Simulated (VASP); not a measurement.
# TeRh in VASP: further runs

The runs below take TeRh through single point, with PBEsol.

All numbers are computed with VASP 6.6.1; they aren't measurements. Logs are shortened: lines on timing, memory, paths and dates and some standing lists are left out, and cuts for length are marked.

## (1) The cell of the first run

It takes space group P4mm (No. 99, tetragonal). The conventional cell has a = 3.304 Å, b = 3.304 Å, c = 3.304 Å, α = 90.00°, β = 90.00°, γ = 90.00°. Rh (site symmetry 4mm) has 8 Te at 2.83 to 2.89 Å and 6 Rh at 3.30 Å within 3.7 Å. Within 3.7 Å of Te (site symmetry 4mm) lie 8 Rh at 2.83 to 2.89 Å and 6 Te at 3.30 Å.

## (2) Single point, PBEsol (atom 2 (Te) moved 0.05 Å along z)

The input, INCAR:

```
PREC = Accurate
ENCUT = 500
EDIFF = 1E-6
ISMEAR = 0
SIGMA = 0.05
LREAL = F
LASPH = T
NELM = 120
ALGO = Normal
ISIF = 2
LWAVE = F
LCHARG = T
GGA = PS
LELF = T
LVHAR = T
NBANDS = 18
GGA_COMPAT = F
```

The input, KPOINTS:

```
regular mesh
0
Gamma
  10 10 10
```

The input, POSCAR:

```
TeRh
1.0
    3.3043320809      0.0000000000      0.0000000000
    0.0000000000      3.3043320809      0.0000000000
    0.0000000000      0.0000000000      3.3043320809
Rh Te
1 1
Direct
    0.0000000000      0.0000000000      0.0000000000
    0.5000000000      0.5000000000      0.5151316510
```

Potentials or basis: VASP PAW PBE potentials, release 64 (Rh_pv, Te).

Started as:

```sh
cat potpaw_PBE.64/Rh_pv/POTCAR potpaw_PBE.64/Te/POTCAR > POTCAR
mpirun -np 1 vasp_std > vasp.out
```

OUTCAR:

```text
PREC = Accurate
   ENCUT = 500
   EDIFF = 1E-6
   ISMEAR = 0
   LREAL = F
   LASPH = T
   NELM = 120
   ISIF = 2
   GGA = PS

 ion  position               nearest neighbor table
   1  0.000  0.000  0.000-   2 2.83   2 2.83   2 2.83   2 2.83   2 2.89   2 2.89   2 2.89   2 2.89

   2  0.500  0.500  0.515-   1 2.83   1 2.83   1 2.83   1 2.83   1 2.89   1 2.89   1 2.89   1 2.89

  LATTYP: Found a simple cubic cell.
 ALAT       =     3.3043320809

  Lattice vectors:

 A1 = (   3.3043320809,   0.0000000000,   0.0000000000)
 A2 = (   0.0000000000,   3.3043320809,   0.0000000000)
 A3 = (   0.0000000000,   0.0000000000,   3.3043320809)

Analysis of symmetry for initial positions (statically):
=====================================================================
 Subroutine PRICEL returns:
 Original cell was already a primitive cell.

 Routine SETGRP: Setting up the symmetry group for a
 simple cubic supercell.

 Subroutine GETGRP returns: Found  8 space group operations
 (whereof  8 operations were pure point group operations)
 out of a pool of 48 trial point group operations.

The static configuration has the point symmetry C_4v.

Analysis of symmetry for dynamics (positions and initial velocities):
=====================================================================
 Subroutine PRICEL returns:
 Original cell was already a primitive cell.

 Routine SETGRP: Setting up the symmetry group for a
 simple cubic supercell.

 Subroutine GETGRP returns: Found  8 space group operations
 (whereof  8 operations were pure point group operations)
 out of a pool of 48 trial point group operations.

The dynamic configuration has the point symmetry C_4v.

 Subroutine INISYM returns: Found  8 space group operations
 (whereof  8 operations are pure point group operations),
 and found     1 'primitive' translations

----------------------------------------------------------------------------------------

                                     Primitive cell

  volume of cell :      36.0787

  direct lattice vectors                    reciprocal lattice vectors
     3.304332081  0.000000000  0.000000000     0.302633021  0.000000000  0.000000000
     0.000000000  3.304332081  0.000000000     0.000000000  0.302633021  0.000000000
     0.000000000  0.000000000  3.304332081     0.000000000  0.000000000  0.302633021

  length of vectors
     3.304332081  3.304332081  3.304332081     0.302633021  0.302633021  0.302633021

  position of ions in fractional coordinates (direct lattice)
     0.000000000  0.000000000  0.000000000
     0.500000000  0.500000000  0.515131651

  ion indices of the primitive-cell ions
   primitive index   ion index
                 1           1
                 2           2

----------------------------------------------------------------------------------------

 KPOINTS: regular mesh

Automatic generation of k-mesh.
 Grid dimensions read from file:
 generate k-points for:   10   10   10

 Generating k-lattice:

  Cartesian coordinates                     Fractional coordinates (reciprocal lattice)
     0.030263302  0.000000000  0.000000000     0.100000000  0.000000000  0.000000000
     0.000000000  0.030263302  0.000000000     0.000000000  0.100000000  0.000000000
     0.000000000  0.000000000  0.030263302     0.000000000  0.000000000  0.100000000

  Length of vectors
     0.030263302  0.030263302  0.030263302

  Shift w.r.t. Gamma in fractional coordinates (k-lattice)
     0.000000000  0.000000000  0.000000000

 Subroutine IBZKPT returns following result:
 ===========================================

 Found    126 irreducible k-points:

 Following reciprocal coordinates:
            Coordinates               Weight
  0.000000  0.000000  0.000000      1.000000
  0.100000  0.000000  0.000000      4.000000
  0.000000  0.000000  0.100000      2.000000
  0.200000  0.000000  0.000000      4.000000
  0.000000  0.000000  0.200000      2.000000
  0.300000  0.000000  0.000000      4.000000
[... 16 lines left out ...]
  0.500000  0.100000  0.000000      4.000000
  0.000000  0.500000  0.100000      4.000000
 [... further k-points ...]
   k-points           NKPTS =    126   k-points in BZ     NKDIM =    126   number of bands    NBANDS=     18
   number of dos      NEDOS =    301   number of ions     NIONS =      2
   total plane-waves  NPLWV =  13824
   dimension x,y,z NGX =    24 NGY =   24 NGZ =   24
   dimension x,y,z NGXF=    48 NGYF=   48 NGZF=   48
   ions per type =               1   1
   NGX,Y,Z   is equivalent  to a cutoff of  12.07, 12.07, 12.07 a.u.
   NGXF,Y,Z  is equivalent  to a cutoff of  24.15, 24.15, 24.15 a.u.
 SYSTEM =  unknown system
   PREC   = accura    normal or accurate (medium, high low for compatibility)
   ISTART =      0    job   : 0-new  1-cont  2-samecut
   ICHARG =      2    charge: 1-file 2-atom 10-const
   ISPIN  =      1    spin polarized calculation?
   LNONCOLLINEAR =      F non collinear calculations
   LSORBIT =      F    spin-orbit coupling
   LASPH  =      T    aspherical Exc in radial PAW
   ENCUT  =  500.0 eV  36.75 Ry    6.06 a.u.   6.02  6.02  6.02*2*pi/ulx,y,z
   NELM   =    120;   NELMIN=  2; NELMDL= -5     # of ELM steps
   EDIFF  = 0.1E-05   stopping-criterion for ELM
   LREAL  =      F    real-space projection
   EDIFFG = 0.1E-04   stopping-criterion for IOM
   NSW    =      0    number of steps for IOM
   IBRION =     -1    ionic relax: 0-MD 1-quasi-New 2-CG
   NFREE  =      0    steps in history (QN), initial steepest desc. (CG)
   ISIF   =      2    stress and relaxation
   ISYM   =      2    0-nonsym 1-usesym 2-fastsym
   POTIM  = 0.5000    time-step for ionic-motion
   TEBEG  =    0.0;   TEEND  =   0.0 temperature during run
   PSTRESS=    0.0 pullay stress
   NELECT =      21.0000    total number of electrons
   NUPDOWN=      -1.0000    fix difference up-down
   EMIN   =  10.00;   EMAX   =-10.00  energy-range for DOS
   EFERMI =   0.00;   METHOD = LEGACY
   ISMEAR =     0;   SIGMA  =   0.05  broadening in eV -4-tet -1-fermi 0-gaus
   EFERMI_NEDOS =   21; number of points for ismear=-14 and -15
   IALGO  =     38    algorithm
   IMIX   =      4    mixing-type and parameters
     AMIX     =   0.40;   BMIX     =  1.00
     AMIX_MAG =   1.60;   BMIX_MAG =  1.00
  volume/ion in A,a.u.               =      18.04       121.74
  Fermi-wavevector in a.u.,A,eV,Ry     =   1.366882  2.583032 25.420655  1.868365
  Thomas-Fermi vector in A             =   2.492983
   LORBIT       =      0    0 simple, 1 ext, 2 COOP (PROOUT), +10 PAW based schemes
   GGA     = PS    functional components
   LHFCALC =     F    Hartree Fock is set to
   AEXX    =    0.0000 exact exchange contribution
   IVDW    =     0    specifies the selected vdW correction
   LEPSILON=     F    determine dielectric tensor
   LRPA    =     F    only Hartree local field effects (RPA)
 non-spin polarized calculation
 Gauss-broadening in eV      SIGMA  =   0.05
  energy-cutoff  :      500.00
  volume of cell :       36.08
 maximum number of plane-waves:       934
   NGX = 13   NGY = 13   NGZ = 13

 number of electron      21.0000003 magnetization

 Free energy of the ion-electron system (eV)
  ---------------------------------------------------
  ext. energy  EPLUGINS =         0.00000000
  ---------------------------------------------------
  free energy    TOTEN  =       -11.69913554 eV

  energy without entropy =      -11.69740832  energy(sigma->0) =      -11.69827193

 E-fermi :  11.6181     XC(G=0): -12.4046

 val. band max:       11.5770892743   @ k =   0.3000   0.0000   0.5000
 cond. band min:      11.6526904966   @ k =   0.3000   0.2000   0.1000
 fundamental gap:      0.0756012223
 Fermi energy:        11.6180920482

 k-point     1 :       0.0000    0.0000    0.0000
  band No.  band energies     occupation
      1     -34.2955      2.00000
      2     -34.2955      2.00000
      3     -34.2930      2.00000
      4      -3.1718      2.00000
      5       8.0053      2.00000
      6       8.0136      2.00000
[... 10 lines left out ...]
     17      25.7333      0.00000
     18      25.7486      0.00000

 k-point     2 :       0.1000    0.0000    0.0000
  band No.  band energies     occupation
      1     -34.3000      2.00000
      2     -34.2951      2.00000
      3     -34.2925      2.00000
      4      -3.0474      2.00000
      5       7.7391      2.00000
      6       8.0461      2.00000
[... 10 lines left out ...]
     17      25.1487      0.00000
     18      25.6182      0.00000

 k-point     3 :       0.0000    0.0000    0.1000
  band No.  band energies     occupation
      1     -34.2974      2.00000
      2     -34.2951      2.00000
      3     -34.2951      2.00000
      4      -3.0475      2.00000
      5       7.7338      2.00000
      6       8.0520      2.00000
[... 10 lines left out ...]
     17      25.1396      0.00000
     18      25.6202      0.00000

 k-point     4 :       0.2000    0.0000    0.0000
  band No.  band energies     occupation
      1     -34.3117      2.00000
      2     -34.2939      2.00000
      3     -34.2914      2.00000
      4      -2.6876      2.00000
      5       6.6621      2.00000
      6       8.1505      2.00000
[... 10 lines left out ...]
     17      23.3374      0.00000
     18      24.5459      0.00000

 k-point     5 :       0.0000    0.0000    0.2000
  band No.  band energies     occupation
      1     -34.3091      2.00000
      2     -34.2939      2.00000
      3     -34.2939      2.00000
      4      -2.6879      2.00000
      5       6.6603      2.00000
      6       8.1560      2.00000
[... 10 lines left out ...]
     17      23.3218      0.00000
     18      24.5638      0.00000

 k-point     6 :       0.3000    0.0000    0.0000
  band No.  band energies     occupation
      1     -34.3261      2.00000
      2     -34.2925      2.00000
      3     -34.2900      2.00000
      4      -2.1453      2.00000
      5       5.1747      2.00000
      6       8.2842      2.00000
[... 10 lines left out ...]
     17      22.1601      0.00000
     18      24.2318      0.00000

 k-point     7 :       0.0000    0.0000    0.3000
  band No.  band energies     occupation
      1     -34.3235      2.00000
      2     -34.2926      2.00000
      3     -34.2926      2.00000
      4      -2.1459      2.00000
      5       5.1746      2.00000
      6       8.2920      2.00000
[... 10 lines left out ...]
     17      22.1448      0.00000
     18      24.2375      0.00000

 k-point     8 :       0.4000    0.0000    0.0000
  band No.  band energies     occupation
      1     -34.3377      2.00000
      2     -34.2914      2.00000
      3     -34.2889      2.00000
      4      -1.5652      2.00000
      5       3.9219      2.00000
      6       8.2055      2.00000
[... 10 lines left out ...]
     17      20.6907      0.00000
     18      25.0533      0.00000
[... 229 lines left out ...]
     17      23.1102      0.00000
     18      24.2214      0.00000

 k-point    20 :       0.4000    0.1000    0.0000
  band No.  band energies     occupation
      1     -34.3372      2.00000
      2     -34.2958      2.00000
      3     -34.2885      2.00000
      4      -1.4783      2.00000
      5       4.0537      2.00000
      6       7.9494      2.00000
[... 10 lines left out ...]
     17      22.0608      0.00000
     18      25.3715      0.00000

 k-point    21 :       0.0000    0.4000    0.1000
  band No.  band energies     occupation
      1     -34.3372      2.00000
      2     -34.2932      2.00000
      3     -34.2911      2.00000
      4      -1.4782      2.00000
      5       4.0537      2.00000
      6       7.9599      2.00000
[... 10 lines left out ...]
     17      22.0614      0.00000
     18      25.3724      0.00000

 k-point    22 :       0.1000    0.0000    0.4000
  band No.  band energies     occupation
      1     -34.3346      2.00000
      2     -34.2958      2.00000
      3     -34.2911      2.00000
      4      -1.4791      2.00000
      5       4.0544      2.00000
      6       7.9539      2.00000
[... 10 lines left out ...]
     17      22.0545      0.00000
     18      25.3717      0.00000

 k-point    23 :       0.5000    0.1000    0.0000
  band No.  band energies     occupation
      1     -34.3416      2.00000
      2     -34.2953      2.00000
      3     -34.2881      2.00000
      4      -1.2044      2.00000
      5       3.5492      2.00000
      6       7.9205      2.00000
[... 10 lines left out ...]
     17      21.4956      0.00000
     18      25.2902      0.00000

 k-point    24 :       0.0000    0.5000    0.1000
  band No.  band energies     occupation
      1     -34.3416      2.00000
      2     -34.2928      2.00000
      3     -34.2907      2.00000
      4      -1.2042      2.00000
      5       3.5491      2.00000
      6       7.9336      2.00000
[... 10 lines left out ...]
     17      21.4927      0.00000
     18      25.2902      0.00000

 [... further k-points ...]

------------------------ aborting loop because EDIFF is reached ----------------------------------------

  FORCE on cell =-STRESS in cart. coord.  units (eV):
  Direction    XX          YY          ZZ          XY          YZ          ZX
  --------------------------------------------------------------------------------------
  -------------------------------------------------------------------------------------
  Total        0.0188146      0.0188146      0.0335065      0.0000000      0.0000000      0.0000000
  in kB        0.8355140      0.8355140      1.4879490      0.0000000      0.0000000      0.0000000
  external PRESSURE =       1.0529923 kB  Pullay stress =       0.0000000 kB

 VOLUME and BASIS-vectors are now :
 -----------------------------------------------------------------------------
  energy-cutoff  :      500.00
  volume of cell :       36.08
      direct lattice vectors                 reciprocal lattice vectors
     3.304332081  0.000000000  0.000000000     0.302633021  0.000000000  0.000000000
     0.000000000  3.304332081  0.000000000     0.000000000  0.302633021  0.000000000
     0.000000000  0.000000000  3.304332081     0.000000000  0.000000000  0.302633021

 POSITION                                       TOTAL-FORCE (eV/Angst)
 -----------------------------------------------------------------------------------
      0.00000      0.00000      0.00000        -0.000000     -0.000000      0.021635
      1.65217      1.65217      1.70217         0.000000      0.000000     -0.021635
 -----------------------------------------------------------------------------------
    total drift:                               -0.000000     -0.000000      0.000005

  FREE ENERGIE OF THE ION-ELECTRON SYSTEM (eV)
  ---------------------------------------------------
  free  energy   TOTEN  =       -11.6991355365 eV

  energy  without entropy=      -11.6974083223  energy(sigma->0) =      -11.69827193
```

It took 44 s on 1 thread of Intel Xeon (Emerald Rapids), shared host; peak memory 0.19 GiB.

Results:

```yaml
Free_energy: -11.6991 eV
Pressure: 0.1 GPa
Largest_force: 0.022 eV/Å
Band_gap_on_the_k_mesh: zero (an odd number of electrons rules out a gap without spin polarisation)
```

Forces in eV/Å, atoms in the order of the input:
```
Rh   0.000  0.000  0.022
Te   0.000  0.000 -0.022
```

Caveat: the cell differs from its parent crystal (atom 2 (Te) moved 0.05 Å along z); the PAW data sets were made with another functional, which shifts forces and pressure a little; spin-orbit coupling is left out, which moves the levels of the heavy elements; an odd number of electrons without spin polarisation forces a metal; a magnetic or distorted state may lie lower.

## (3) Single point, PBEsol

INCAR is that of step 2.

KPOINTS is that of step 2.

The input, POSCAR:

```
TeRh
1.0
    3.3043320809      0.0000000000      0.0495649812
    0.0000000000      3.3043320809      0.0000000000
    0.0495649812      0.0000000000      3.3043320809
Rh Te
1 1
Direct
    0.0000000000      0.0000000000      0.0000000000
    0.5000000000      0.5000000000      0.5000000000
```

Potentials or basis: VASP PAW PBE potentials, release 64 (Rh_pv, Te).

Started as:

```sh
cat potpaw_PBE.64/Rh_pv/POTCAR potpaw_PBE.64/Te/POTCAR > POTCAR
mpirun -np 1 vasp_std > vasp.out
```

OUTCAR:

```text
PREC = Accurate
   ENCUT = 500
   EDIFF = 1E-6
   ISMEAR = 0
   LREAL = F
   LASPH = T
   NELM = 120
   ISIF = 2
   GGA = PS

 ion  position               nearest neighbor table
   1  0.000  0.000  0.000-   2 2.83   2 2.83   2 2.83   2 2.83   2 2.89   2 2.89   2 2.89   2 2.89

   2  0.500  0.500  0.500-   1 2.83   1 2.83   1 2.83   1 2.83   1 2.89   1 2.89   1 2.89   1 2.89

  LATTYP: Found a base centered orthorhombic cell.
 ALAT       =     4.6029357748
 B/A-ratio  =     1.0304568528
[... 695 lines left out ...]
------------------------ aborting loop because EDIFF is reached ----------------------------------------

  FORCE on cell =-STRESS in cart. coord.  units (eV):
  Direction    XX          YY          ZZ          XY          YZ          ZX
  --------------------------------------------------------------------------------------
  -------------------------------------------------------------------------------------
  Total        0.0236068      0.0340561      0.0236068      0.0000000      0.0000000     -0.3486785
  in kB        1.0485615      1.5126972      1.0485615      0.0000000      0.0000000    -15.4875392
  external PRESSURE =       1.2032734 kB  Pullay stress =       0.0000000 kB

 VOLUME and BASIS-vectors are now :
 -----------------------------------------------------------------------------
  energy-cutoff  :      500.00
  volume of cell :       36.07
      direct lattice vectors                 reciprocal lattice vectors
     3.304332081  0.000000000  0.049564981     0.302701129  0.000000000 -0.004540517
     0.000000000  3.304332081  0.000000000     0.000000000  0.302633021  0.000000000
     0.049564981  0.000000000  3.304332081    -0.004540517  0.000000000  0.302701129

 POSITION                                       TOTAL-FORCE (eV/Angst)
 -----------------------------------------------------------------------------------
      0.00000      0.00000      0.00000        -0.000000      0.000000      0.000000
      1.67695      1.65217      1.67695         0.000000      0.000000      0.000000
 -----------------------------------------------------------------------------------
    total drift:                               -0.000000      0.000000      0.000000

  FREE ENERGIE OF THE ION-ELECTRON SYSTEM (eV)
  ---------------------------------------------------
  free  energy   TOTEN  =       -11.6945197298 eV

  energy  without entropy=      -11.6930001480  energy(sigma->0) =      -11.69375994
```

Run time: 60 s. Hardware: 1 thread of Intel Xeon (Emerald Rapids), shared host; peak memory 0.22 GiB.

Results:

```yaml
Free_energy: -11.6945 eV
Pressure: 0.1 GPa
Band_gap_on_the_k_mesh: zero (an odd number of electrons rules out a gap without spin polarisation)
```

Stress tensor (GPa, compression positive):
```
 0.10  0.00 -1.55
 0.00  0.15  0.00
-1.55  0.00  0.10
```

Caveat: the PAW data sets were made with another functional, which shifts forces and pressure a little; spin-orbit coupling is left out, which moves the levels of the heavy elements; an odd number of electrons without spin polarisation forces a metal; a magnetic or distorted state may lie lower.

The gap in the log of VASP goes by the Fermi energy; the results here count the filled bands.